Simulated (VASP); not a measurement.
Computed with PBE GGA, VASP's PBE PAW potentials (set 64) (plane waves; VASP).

VASP ran on this input.

File POSCAR:
```
Ge
1.0
  0.0000000000   2.8855800000   2.8855800000
  2.8855800000   0.0000000000   2.8855800000
  2.8855800000   2.8855800000   0.0000000000
Ge
2
Cart
  0.0000000000   0.0000000000   0.0000000000
  1.4427900000   1.4427900000   1.4427900000
```

INCAR:
```
SYSTEM = Ge
PREC = Low
ENCUT = 400
EDIFF = 1E-6
NELM = 100
ALGO = Normal
LREAL = .FALSE.
LASPH = .TRUE.
ISMEAR = 0
SIGMA = 0.05
GGA = PE
LMAXMIX = 4
LWAVE = .FALSE.
LCHARG = .FALSE.
ISIF = 2
```

### KPOINTS
```
K-points
0
gamma
 7 7 7
0 0 0
```

POTCAR, in this order: Ge_d (PBE.64 set). Program: vasp_std.

The run wrote:

**OUTCAR**
```
 ion  position               nearest neighbor table
   1  0.000  0.000  0.000-   2 2.50   2 2.50   2 2.50   2 2.50
   2  0.250  0.250  0.250-   1 2.50   1 2.50   1 2.50   1 2.50
  LATTYP: Found a face centered cubic cell.
 ALAT       =     5.7711600000
 Subroutine PRICEL returns:
 Original cell was already a primitive cell.
 Subroutine GETGRP returns: Found 48 space group operations
The static configuration has the point symmetry T_d .
 The point group associated with its full space group is O_h .
The dynamic configuration has the point symmetry T_d .
 Subroutine INISYM returns: Found 48 space group operations
 Subroutine IBZKPT returns following result:
 Found     20 irreducible k-points:

 Following reciprocal coordinates:
            Coordinates               Weight
  0.000000  0.000000  0.000000      1.000000
  0.142857  0.000000  0.000000      8.000000
  0.285714  0.000000  0.000000      8.000000
  0.428571  0.000000  0.000000      8.000000
  0.142857  0.142857  0.000000      6.000000
  0.285714  0.142857  0.000000     24.000000
  0.428571  0.142857  0.000000     24.000000
 -0.428571  0.142857  0.000000     24.000000
 -0.285714  0.142857  0.000000     24.000000
 -0.142857  0.142857  0.000000     12.000000
  0.285714  0.285714  0.000000      6.000000
  0.428571  0.285714  0.000000     24.000000
 -0.428571  0.285714  0.000000     24.000000
 -0.285714  0.285714  0.000000     12.000000
  0.428571  0.428571  0.000000      6.000000
 -0.428571  0.428571  0.000000     12.000000
  0.428571  0.285714  0.142857     24.000000
 -0.428571  0.285714  0.142857     48.000000
 -0.428571  0.428571  0.142857     24.000000
 -0.285714  0.428571  0.142857     24.000000
   k-points           NKPTS =     20   k-points in BZ     NKDIM =     20   number of bands    NBANDS=     18
   number of dos      NEDOS =    301   number of ions     NIONS =      2
   total plane-waves  NPLWV =   8000
...
```

File OSZICAR:
```
       N       E                     dE             d eps       ncg     rms          rms(c)
DAV:   1     0.152335526122E+03    0.15234E+03   -0.13610E+04   730   0.367E+03
DAV:   2     0.106043789176E+02   -0.14173E+03   -0.13978E+03   720   0.494E+02
DAV:   3    -0.849993279935E+01   -0.19104E+02   -0.18978E+02   794   0.139E+02
DAV:   4    -0.908228811103E+01   -0.58236E+00   -0.58125E+00   804   0.284E+01
DAV:   5    -0.909263939290E+01   -0.10351E-01   -0.10351E-01   824   0.384E+00    0.297E+00
DAV:   6    -0.905082572296E+01    0.41814E-01   -0.20036E-02   786   0.166E+00    0.178E+00
DAV:   7    -0.902440106045E+01    0.26425E-01   -0.49500E-02   760   0.226E+00    0.153E-01
DAV:   8    -0.902609405705E+01   -0.16930E-02   -0.63458E-03   822   0.124E+00    0.542E-02
DAV:   9    -0.902614825661E+01   -0.54200E-04   -0.30225E-04   920   0.330E-01    0.194E-02
DAV:  10    -0.902618263564E+01   -0.34379E-04   -0.91566E-05   770   0.116E-01    0.577E-03
DAV:  11    -0.902618443784E+01   -0.18022E-05   -0.77806E-06   902   0.542E-02    0.166E-03
DAV:  12    -0.902618466515E+01   -0.22731E-06   -0.46702E-07   526   0.109E-02
   1 F= -.90261847E+01 E0= -.90259508E+01  d E =-.467655E-03
```

File OUTCAR:
```
------------------------ aborting loop because EDIFF is reached ----------------------------------------
  FORCE on cell =-STRESS in cart. coord.  units (eV):
  Direction    XX          YY          ZZ          XY          YZ          ZX
  --------------------------------------------------------------------------------------
  Total       -0.2224131     -0.2224131     -0.2224131     -0.0000000     -0.0000000     -0.0000000
  in kB       -7.4155193     -7.4155193     -7.4155193     -0.0000000     -0.0000000     -0.0000000
  external PRESSURE =      -7.4155193 kB  Pullay stress =       0.0000000 kB
  volume of cell :       48.05
      direct lattice vectors                 reciprocal lattice vectors
     0.000000000  2.885580000  2.885580000    -0.173275390  0.173275390  0.173275390
     2.885580000  0.000000000  2.885580000     0.173275390 -0.173275390  0.173275390
     2.885580000  2.885580000  0.000000000     0.173275390  0.173275390 -0.173275390
 POSITION                                       TOTAL-FORCE (eV/Angst)
 -----------------------------------------------------------------------------------
      0.00000      0.00000      0.00000        -0.000000     -0.000000     -0.000000
      1.44279      1.44279      1.44279         0.000000      0.000000      0.000000
 -----------------------------------------------------------------------------------
    total drift:                                0.000000      0.000000      0.000000
  FREE ENERGIE OF THE ION-ELECTRON SYSTEM (eV)
  ---------------------------------------------------
  free  energy   TOTEN  =        -9.0261846652 eV

  energy  without entropy=       -9.0257170106  energy(sigma->0) =       -9.02595084
```
(Selected blocks of OUTCAR.)

**OUTCAR**
```
 val. band max:        4.0551643766   @ k =   0.1429   0.0000   0.0000

 cond. band min:       4.4364418031   @ k =   0.0000   0.0000   0.0000


 Fermi energy:         4.4352646718

 k-point     1 :       0.0000    0.0000    0.0000
  band No.  band energies     occupation
      1     -20.2986      2.00000
      2     -20.2982      2.00000
      3     -20.2982      2.00000
      4     -20.2663      2.00000
      5     -20.2663      2.00000
      6     -20.0868      2.00000
      7     -20.0863      2.00000
      8     -20.0863      2.00000
      9     -20.0770      2.00000
     10     -20.0770      2.00000
     11      -7.8957      2.00000
     12       3.9391      2.00000
     13       4.4364      0.97344
     14       4.4364      0.97344
     15       4.4382      0.93405
     16       6.9616      0.00000
     17       6.9616      0.00000
     18       6.9625      0.00000

 k-point     2 :       0.1429    0.0000    0.0000
  band No.  band energies     occupation
      1     -20.3066      2.00000
      2     -20.3062      2.00000
      3     -20.2953      2.00000
      4     -20.2548      2.00000
      5     -20.2548      2.00000
      6     -20.0994      2.00000
      7     -20.0993      2.00000
      8     -20.0896      2.00000
      9     -20.0663      2.00000
     10     -20.0660      2.00000
     11      -7.6617      2.00000
     12       1.6581      2.00000
     13       4.0535      2.00000
     14       4.0552      2.00000
     15       5.2112      0.00000
     16       7.4786      0.00000
     17       7.4792      0.00000
     18       7.9987      0.00000

 k-point     3 :       0.2857    0.0000    0.0000
  band No.  band energies     occupation
      1     -20.3156      2.00000
      2     -20.3151      2.00000
      3     -20.2887      2.00000
      4     -20.2391      2.00000
      5     -20.2389      2.00000
      6     -20.1121      2.00000
      7     -20.1120      2.00000
      8     -20.0968      2.00000
      9     -20.0571      2.00000
...
```

The compound is Ge in the diamond structure. The cell was not relaxed at this level. The lines for the valence band maximum and conduction band minimum don't give a gap here: the three levels near 4.44 eV at Γ are partly filled, so this PBE run is gapless, while real germanium is a semiconductor. The small splitting of these three levels, which symmetry makes degenerate without spin–orbit coupling, comes from the coarse grids of PREC = Low. The run is one of a series of settings (PREC = Low against the base run), some of them coarse on purpose.
